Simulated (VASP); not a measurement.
OSZICAR of a VASP run on LiI (rock salt):

**OSZICAR**
```
       N       E                     dE             d eps       ncg     rms          rms(c)
DAV:   1     0.352167228497E+02    0.35217E+02   -0.36379E+03   360   0.948E+02
DAV:   2    -0.486466525490E+01   -0.40081E+02   -0.38654E+02   497   0.134E+02
DAV:   3    -0.652074806465E+01   -0.16561E+01   -0.16549E+01   438   0.315E+01
DAV:   4    -0.657531312828E+01   -0.54565E-01   -0.54549E-01   560   0.601E+00
DAV:   5    -0.657596326202E+01   -0.65013E-03   -0.65008E-03   472   0.655E-01    0.248E+00
DAV:   6    -0.656385755088E+01    0.12106E-01   -0.12867E-02   478   0.630E-01    0.155E+00
DAV:   7    -0.656123159699E+01    0.26260E-02   -0.14661E-02   534   0.725E-01    0.189E-01
DAV:   8    -0.656115961966E+01    0.71977E-04   -0.15586E-03   379   0.309E-01    0.336E-02
DAV:   9    -0.656116974418E+01   -0.10125E-04   -0.49945E-05   465   0.598E-02    0.216E-02
DAV:  10    -0.656116990966E+01   -0.16548E-06   -0.45153E-06   473   0.141E-02
   1 F= -.65611699E+01 E0= -.65611699E+01  d E =-.656117E+01
```

Question: Which electronic solver shows in the log?

Answer: It is blocked Davidson (ALGO = Normal, or the opening steps of other solvers). The INCAR had ALGO = Normal.

Question: Can the final energy be trusted as converged?

Answer: Self-consistency was reached. It stopped with EDIFF = 1E-6, NELM = 100, NSW = 60 and EDIFFG = -0.01 after 1 ionic step (LDA (Ceperley-Alder, Perdew-Zunger), plane waves, VASP's LDA PAW potentials (set 64)).

The compound is LiI in the rock salt structure. It was relaxed first, which changed the volume by -10 %. The start is the result of an earlier pass.
